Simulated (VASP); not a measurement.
# BaHCl: single point with PBE

The system is BaHCl, a slab with vacuum.

```
Cl Ba H
1.0
    -4.49078    0.00000    0.00000
    -0.07507    4.50726    0.00000
     0.00000    0.00000  -15.94484
Cl Ba H
2 2 2
Direct
  0.78331 0.74367 0.64633
  0.23697 0.22628 0.78668
  0.74694 0.76240 0.85181
  0.26246 0.25066 0.58575
  0.74036 0.24068 0.94324
  0.20407 0.74309 0.95006
```

The cell was built by a generator and needn't be a form met in nature.

```yaml
Program: VASP 6.6.1
Task: single point
Functional: PBE
Potentials_or_basis: VASP PAW PBE potentials, release 64 (Cl, Ba_sv, H)
Cutoff: 520 eV
k_mesh: 3 × 3 × 1
Occupations: fermi-dirac, width 0.1 eV
Spin: no spin polarisation
Dipole_correction: no
Further_INCAR_settings: ALGO = Fast; EDIFF = 1e-06; NBANDS = 27
```

```json
{
  "Largest force": "1.320 eV/Å",
  "Band gap on the k mesh": "none (metal or under the smearing width)"
}
```

Forces on the atoms (eV/Å):
```
Cl   0.183  0.022  0.818
Cl  -0.117  0.199  0.926
Ba   0.226 -0.275 -1.271
Ba  -0.083 -0.068 -1.105
H   -0.042  0.115  0.299
H   -0.167  0.008  0.333
```

Levels at points of the mesh, in eV from the Fermi level:
```csv
k point,band 14,band 15,band 16,band 17,band 18,band 19,band 20,band 21,band 22,band 23
"(0.00, 0.00, 0.00)",-3.95,-3.54,-3.52,-1.07,-0.46,-0.42,-0.03,1.23,2.38,3.20
```

Run time: 53 s on 1 thread of AMD EPYC 9R45 96-Core Processor (Zen 5), with other jobs on the host, peak memory 0.36 GiB.

Caveat: the k mesh is coarse (spacing up to 0.47 Å⁻¹), so the values aren't converged. The run has no spin-orbit coupling, so splittings on Ba are missing.
